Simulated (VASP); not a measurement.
Level of theory: PBE GGA, VASP's PBE PAW potentials (set 64) (plane waves; VASP).

VASP input:

File KPOINTS:
```
kpoints
0
G
  10 10 8
0 0 0
```

INCAR:
```
ISMEAR = -1   # Fermi-Dirac
ENCUT = 400   # plane-wave cut-off (eV)
EDIFF = 1E-6
GGA = PE
SYSTEM = HfB2
LCHARG = .FALSE.
SIGMA = 0.05   # width (eV)
LASPH = .TRUE.   # aspherical one-centre terms
LWAVE = .FALSE.
LMAXMIX = 6
ALGO = Normal   # blocked Davidson
PREC = Accurate
ISIF = 2
NELM = 100
LREAL = .FALSE.   # projection in real space or not
```

### POSCAR
```
HfB2
3.479210
  0.9003998034   0.0000000000   0.0000000000
 -0.4501999017   0.7797689705   0.0000000000
  0.0000000000   0.0000000000   1.0000000000
Hf B
1 2
Cart
 -0.0065184444   0.0038076119  -0.0074190000
  0.0137833202   0.5083002011   0.5105660000
  0.4429354761   0.2676603778   0.4968530000
```

POTCAR, in this order: Hf_pv B (PBE.64 set). Program: vasp_std.

What VASP printed:

OSZICAR:
```
       N       E                     dE             d eps       ncg     rms          rms(c)
DAV:   1     0.205095992500E+02    0.20510E+02   -0.72716E+03  9704   0.103E+03
DAV:   2    -0.273149219688E+02   -0.47825E+02   -0.44880E+02 11836   0.209E+02
DAV:   3    -0.287203106145E+02   -0.14054E+01   -0.13856E+01 12792   0.284E+01
DAV:   4    -0.287308768719E+02   -0.10566E-01   -0.10518E-01 11712   0.268E+00
DAV:   5    -0.287309930023E+02   -0.11613E-03   -0.11609E-03 12720   0.219E-01    0.531E+01
DAV:   6    -0.264065216556E+02    0.23245E+01   -0.53685E+00 11952   0.153E+01    0.388E+01
DAV:   7    -0.263706621045E+02    0.35860E-01   -0.17640E+00 12416   0.904E+00    0.120E+01
DAV:   8    -0.263030313070E+02    0.67631E-01   -0.49703E-01 11688   0.491E+00    0.188E+00
DAV:   9    -0.262972832086E+02    0.57481E-02   -0.38499E-02 11464   0.150E+00    0.271E-01
DAV:  10    -0.262971995338E+02    0.83675E-04   -0.10650E-03 11904   0.280E-01    0.386E-01
DAV:  11    -0.262971999811E+02   -0.44734E-06   -0.10656E-04 11992   0.827E-02    0.169E-01
DAV:  12    -0.262971964360E+02    0.35451E-05   -0.67556E-06 11944   0.237E-02    0.201E-02
DAV:  13    -0.262971966425E+02   -0.20651E-06   -0.30737E-07  7088   0.553E-03
   1 F= -.26297197E+02 E0= -.26295923E+02  d E =-.254783E-02
```

File OUTCAR:
```
------------------------ aborting loop because EDIFF is reached ----------------------------------------
  FORCE on cell =-STRESS in cart. coord.  units (eV):
  Direction    XX          YY          ZZ          XY          YZ          ZX
  --------------------------------------------------------------------------------------
  Total        0.7129935      0.7987681      0.4506175     -0.0396148     -0.0562760      0.0728762
  in kB       38.6325061     43.2800791     24.4160479     -2.1464708     -3.0492317      3.9486881
  external PRESSURE =      35.4428777 kB  Pullay stress =       0.0000000 kB
  volume of cell :       29.57
      direct lattice vectors                 reciprocal lattice vectors
     3.132680000  0.000000000  0.000000000     0.319215496  0.184299184  0.000000000
    -1.566340000  2.712980000  0.000000000     0.000000000  0.368598368  0.000000000
     0.000000000  0.000000000  3.479210000     0.000000000  0.000000000  0.287421570
 POSITION                                       TOTAL-FORCE (eV/Angst)
 -----------------------------------------------------------------------------------
      3.11000      0.01325      3.45340         0.447415     -0.271128      0.609195
      0.04796      1.76848      1.77637        -1.362601      1.043768     -0.583034
      1.54107      0.93125      1.72866         0.915186     -0.772640     -0.026161
 -----------------------------------------------------------------------------------
    total drift:                                0.000209     -0.000128      0.000014
  FREE ENERGIE OF THE ION-ELECTRON SYSTEM (eV)
  ---------------------------------------------------
  free  energy   TOTEN  =       -26.2971966425 eV

  energy  without entropy=      -26.2946488122  energy(sigma->0) =      -26.29592273
```
(Selected blocks of OUTCAR.)

At this cut-off the stress carries a Pulay error, which pulls relaxed volumes low.

The structure comes from a computed database's HfB2 entry; how it stands against other phases isn't given here. The cell was not relaxed at this level, atoms are displaced from their ideal sites.
